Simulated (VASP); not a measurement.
PbS (space group R3m): computed properties

Method: r2SCAN meta-GGA, VASP's PBE PAW potentials (set 64) (plane waves; VASP 6.6.1).

```
Property                                                                                                               Result
---------------------------------------------  ------------------------------------------------------------------------------
space group                                                                                                         R3m (160)
cell                                           a = 4.2246 Å, b = 4.2246 Å, c = 10.3390 Å, α = 90.00°, β = 90.00°, γ = 120.00°
volume per atom                                                                                                26.63 Å^3/atom
band gap (over mesh and band path)                                                                                    0.70 eV
smallest direct gap (over mesh and band path)                                                                         0.70 eV
band-edge character                                                                                          indirect, L to T
density                                                                                                            7.46 g/cm³
```

```yaml
crystal:
  lattice:
    - [2.11228, 1.21952, 3.44632]
    - [-2.11228, 1.21952, 3.44632]
    - [0.00000, -2.43905, 3.44632]
  atoms:
    - { symbol: Pb, position: [0.97872, 0.97872, 0.97872] }
    - { symbol: S, position: [0.47688, 0.47688, 0.47688] }
```

Unless said otherwise, spin-orbit coupling is left out, though it shifts the bands of the heavy elements here.

The structure comes from a computed database's PbS entry (R3m); how it stands against other phases isn't given here. It was relaxed first, and ended as rock salt but for a very slight distortion along the threefold axis. In rock salt, L and T are equivalent and the gap of PbS is direct there, so the indirect label rests only on this slight distortion (0.696 eV indirect, 0.7005 eV direct). Symmetry was kept, so distortions that lower it aren't found.
